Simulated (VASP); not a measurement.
Level of theory: PBEsol GGA, VASP's PBE PAW potentials (set 64) (plane waves; VASP).

The input files of a VASP run:

File KPOINTS:
```
K-points
0
gamma
 10 10 10
```

INCAR:
```
SYSTEM = TaSe2
PREC = Accurate
ENCUT = 480
EDIFF = 1E-7
NELM = 100
ALGO = Normal
LREAL = .FALSE.
LASPH = .TRUE.
ISMEAR = 1
SIGMA = 0.1
GGA = PS
LMAXMIX = 6
LWAVE = .FALSE.
LCHARG = .FALSE.
ISIF = 2
```

**POSCAR**
```
TaSe2
1
    1.7088780787     0.9866209224     6.4565086455
   -1.7088780787     0.9866209224     6.4565086455
    0.0000000000    -1.9732427920     6.4565086415
Ta Se
1 2
Direct
  0.0000000000   0.0000000000   0.0000000000
  0.2470099070   0.2470099070   0.2470099070
  0.7529900930   0.7529900930   0.7529900930
```

POTCAR, in this order: Ta_pv Se (PBE.64 set). Program: vasp_std.

The run wrote:

**OUTCAR**
```
 ion  position               nearest neighbor table
   1  0.000  0.000  0.000-   3 2.59   3 2.59   2 2.59   2 2.59   3 2.59   2 2.59
   2  0.247  0.247  0.247-   1 2.59   1 2.59   1 2.59
   3  0.753  0.753  0.753-   1 2.59   1 2.59   1 2.59
  LATTYP: Found a trigonal (rhomboedric) cell.
 ALAT       =     6.7513101708
 COS(alpha) =     0.8718625625
 Subroutine PRICEL returns:
 Original cell was already a primitive cell.
 Subroutine GETGRP returns: Found 12 space group operations
The static configuration has the point symmetry D_3d.
The dynamic configuration has the point symmetry D_3d.
 Subroutine INISYM returns: Found 12 space group operations
 Subroutine IBZKPT returns following result:
 Found    116 irreducible k-points:

 Following reciprocal coordinates:
            Coordinates               Weight
  0.000000  0.000000  0.000000      1.000000
  0.100000  0.000000  0.000000      6.000000
  0.200000  0.000000  0.000000      6.000000
  0.300000 -0.000000  0.000000      6.000000
  0.400000 -0.000000  0.000000      6.000000
  0.500000 -0.000000  0.000000      3.000000
  0.100000  0.100000 -0.000000      6.000000
  0.200000  0.100000  0.000000     12.000000
  0.300000  0.100000  0.000000     12.000000
  0.400000  0.100000 -0.000000     12.000000
  0.500000  0.100000  0.000000     12.000000
 -0.400000  0.100000  0.000000     12.000000
 -0.300000  0.100000 -0.000000     12.000000
 -0.200000  0.100000  0.000000     12.000000
 -0.100000  0.100000  0.000000      6.000000
  0.200000  0.200000 -0.000000      6.000000
  0.300000  0.200000  0.000000     12.000000
  0.400000  0.200000 -0.000000     12.000000
  0.500000  0.200000  0.000000     12.000000
 -0.400000  0.200000  0.000000     12.000000
 -0.300000  0.200000  0.000000     12.000000
 -0.200000  0.200000  0.000000      6.000000
...
```

### OSZICAR
```
       N       E                     dE             d eps       ncg     rms          rms(c)
DAV:   1     0.139834640507E+03    0.13983E+03   -0.10973E+04  3488   0.128E+03
DAV:   2    -0.176029438551E+02   -0.15744E+03   -0.15548E+03  4502   0.297E+02
DAV:   3    -0.237193521065E+02   -0.61164E+01   -0.60363E+01  4628   0.564E+01
DAV:   4    -0.237795950349E+02   -0.60243E-01   -0.60173E-01  4299   0.601E+00
DAV:   5    -0.237803891074E+02   -0.79407E-03   -0.79380E-03  4830   0.609E-01    0.161E+01
DAV:   6    -0.228483975003E+02    0.93199E+00   -0.56991E+00  4091   0.145E+01    0.751E+00
DAV:   7    -0.227056950233E+02    0.14270E+00   -0.12055E+00  3898   0.557E+00    0.366E+00
DAV:   8    -0.226722573749E+02    0.33438E-01   -0.17621E-01  4584   0.299E+00    0.466E-01
DAV:   9    -0.226710582053E+02    0.11992E-02   -0.76914E-03  4496   0.639E-01    0.164E-01
DAV:  10    -0.226709822793E+02    0.75926E-04   -0.19197E-03  4257   0.315E-01    0.584E-02
DAV:  11    -0.226709921627E+02   -0.98834E-05   -0.11770E-04  4530   0.778E-02    0.302E-02
DAV:  12    -0.226710062355E+02   -0.14073E-04   -0.17752E-05  4285   0.344E-02    0.387E-03
DAV:  13    -0.226710062978E+02   -0.62241E-07   -0.13489E-06  4537   0.946E-03    0.158E-03
DAV:  14    -0.226710064705E+02   -0.17273E-06   -0.50140E-07  4341   0.486E-03    0.109E-03
DAV:  15    -0.226710064839E+02   -0.13384E-07   -0.13876E-08  3112   0.859E-04
   1 F= -.22671006E+02 E0= -.22671096E+02  d E =0.269662E-03
```

OUTCAR:
```
------------------------ aborting loop because EDIFF is reached ----------------------------------------
  FORCE on cell =-STRESS in cart. coord.  units (eV):
  Direction    XX          YY          ZZ          XY          YZ          ZX
  --------------------------------------------------------------------------------------
  Total        0.0094099      0.0094099      0.0172747      0.0000000     -0.0000000      0.0000000
  in kB        0.2308257      0.2308258      0.4237516      0.0000000     -0.0000000      0.0000000
  external PRESSURE =       0.2951344 kB  Pullay stress =       0.0000000 kB
  volume of cell :       65.31
      direct lattice vectors                 reciprocal lattice vectors
     1.708878079  0.986620922  6.456508645     0.292589627  0.168926697  0.051627498
    -1.708878079  0.986620922  6.456508645    -0.292589627  0.168926697  0.051627498
     0.000000000 -1.973242792  6.456508642     0.000000000 -0.337853393  0.051627473
  FREE ENERGIE OF THE ION-ELECTRON SYSTEM (eV)
  ---------------------------------------------------
  free  energy   TOTEN  =       -22.6710064839 eV

  energy  without entropy=      -22.6712761454  energy(sigma->0) =      -22.67109637
```
(Selected blocks of OUTCAR.)

OUTCAR:
```
 val. band max:        4.5410402591   @ k =  -0.4000   0.4000   0.3000

 cond. band min:       4.5684561487   @ k =   0.2000   0.1000   0.0000


 Fermi energy:         4.5457088469

 k-point     1 :       0.0000    0.0000    0.0000
  band No.  band energies     occupation
      1     -30.4617      2.00000
      2     -30.4557      2.00000
      3     -30.4557      2.00000
      4     -10.2806      2.00000
      5      -8.8039      2.00000
      6      -2.1463      2.00000
      7       1.6552      2.00000
      8       1.6552      2.00000
      9       3.4191      2.00000
     10       4.2672      2.00059
     11       4.8283     -0.00048
     12       4.8283     -0.00048
     13       4.9033     -0.00001
     14       4.9033     -0.00001
     15       8.6179      0.00000

 k-point     2 :       0.1000    0.0000    0.0000
  band No.  band energies     occupation
      1     -30.4781      2.00000
      2     -30.4608      2.00000
      3     -30.4572      2.00000
      4     -10.1384      2.00000
      5      -8.7697      2.00000
      6      -1.9480      2.00000
      7       1.2465      2.00000
      8       1.7147      2.00000
      9       3.3913      2.00000
     10       3.5427      2.00000
     11       4.0322      2.00000
     12       4.3912      2.05122
     13       5.3464     -0.00000
     14       5.6981     -0.00000
     15       8.1395      0.00000

 k-point     3 :       0.2000    0.0000    0.0000
  band No.  band energies     occupation
      1     -30.5361      2.00000
      2     -30.4743      2.00000
      3     -30.4453      2.00000
      4      -9.7432      2.00000
      5      -8.6701      2.00000
      6      -1.4115      2.00000
      7       0.5848      2.00000
      8       1.6623      2.00000
      9       1.7833      2.00000
     10       3.2240      2.00000
     11       3.4555      2.00000
     12       4.1804      2.00000
     13       5.6977     -0.00000
     14       6.2938     -0.00000
     15       8.0759      0.00000
...
```

Unless said otherwise, spin-orbit coupling is left out, though it shifts the bands of the heavy elements here.

The structure comes from a computed database's TaSe2 entry (R-3m); how it stands against other phases isn't given here. It was relaxed first, which changed the volume by -8 %. The electron count is odd and the run is not spin-polarised, which forces a metal.
